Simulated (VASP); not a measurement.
VASP runs on WSe2 (space group P6_3/mmc) share one base input (PBE GGA, plane waves, VASP's PBE PAW potentials (set 64)) and change the settings named in each case.

**INCAR**
```
LREAL=.FALSE.   ! projection in real space or not
SYSTEM=WSe2
EDIFF=1E-6   ! SCF stop (eV)
LCHARG=.FALSE.
ISIF=2   ! forces and stress, cell fixed
ENCUT=300   ! plane-wave cut-off (eV)
NELM=100   ! most electronic steps
LASPH=.TRUE.   ! aspherical one-centre terms
GGA=PE
LMAXMIX=6   ! l cut-off of mixed one-centre charges
PREC=Accurate
LWAVE=.FALSE.
SIGMA=0.01   ! width (eV)
ALGO=Normal   ! blocked Davidson
ISMEAR=0   ! Gaussian
```

POSCAR:
```
WSe2
1
    3.3225860000     0.0000000000     0.0000000000
   -1.6612930000     2.8774440000     0.0000000000
    0.0000000000     0.0000000000    13.7481800000
W Se
2 4
Direct
  0.6666670000   0.3333330000   0.7500000000
  0.3333330000   0.6666670000   0.2500000000
  0.3333330000   0.6666670000   0.8710000000
  0.6666670000   0.3333330000   0.1290000000
  0.6666670000   0.3333330000   0.3710000000
  0.3333330000   0.6666670000   0.6290000000
```

### KPOINTS
```
K-points
0
gamma
6 6 2
```

POTCAR, in this order: W_sv Se (PBE.64 set). Program: vasp_std.

```json
[
 {"change": "base run", "E(σ→0) (eV/atom)": "-7.2030", "pressure (GPa)": "1.36", "largest force (eV/Å)": "0.268"},
 {"change": "GGA = PS", "E(σ→0) (eV/atom)": "-7.7484", "pressure (GPa)": "-2.94", "largest force (eV/Å)": "0.070"},
 {"change": "GGA_COMPAT = .FALSE., LNONCOLLINEAR = .TRUE., LSORBIT = .TRUE., MAGMOM = 0.0 0.0 0.0 0.0 0.0 0.0 0.0 0.0 0.0 0.0 0.0 0.0 0.0 0.0 0.0 0.0 0.0 0.0, program vasp_ncl", "E(σ→0) (eV/atom)": "-7.4751", "pressure (GPa)": "1.60", "largest force (eV/Å)": "0.299"},
 {"change": "KPOINTS 5×5×2 Γ-centred mesh", "E(σ→0) (eV/atom)": "-7.2037", "pressure (GPa)": "___", "largest force (eV/Å)": "___"},
 {"change": "LDAU = .TRUE., LDAUJ = 0 0, LDAUL = 2 -1, LDAUTYPE = 2, LDAUU = 7.0 0", "E(σ→0) (eV/atom)": "-4.6227", "pressure (GPa)": "___", "largest force (eV/Å)": "___"}
]
```

Fill in the missing entries.

- KPOINTS 5×5×2 Γ-centred mesh, pressure (GPa): 1.37
- KPOINTS 5×5×2 Γ-centred mesh, largest force (eV/Å): 0.260
- LDAU = .TRUE., LDAUJ = 0 0, LDAUL = 2 -1, LDAUTYPE = 2, LDAUU = 7.0 0, pressure (GPa): 5.99
- LDAU = .TRUE., LDAUJ = 0 0, LDAUL = 2 -1, LDAUTYPE = 2, LDAUU = 7.0 0, largest force (eV/Å): 0.899

Energies of different potentials or functionals have different zeros.  Unless said otherwise, spin-orbit coupling is left out, though it shifts the bands of the heavy elements here. At 300 eV the pressure can carry a Pulay error.

Left out are runs that ran out of time, are held back, or changed the cell or the kind of run, fixed moments of cells without a moment, rows past the twelfth, gaps on odd meshes, pressures of charged cells and columns that move by less than the noise.

The structure comes from a computed database's WSe2 entry; how it stands against other phases isn't given here. The cell was not relaxed at this level, forces remain on its atoms, its lattice was scaled by up to 2.5 %.
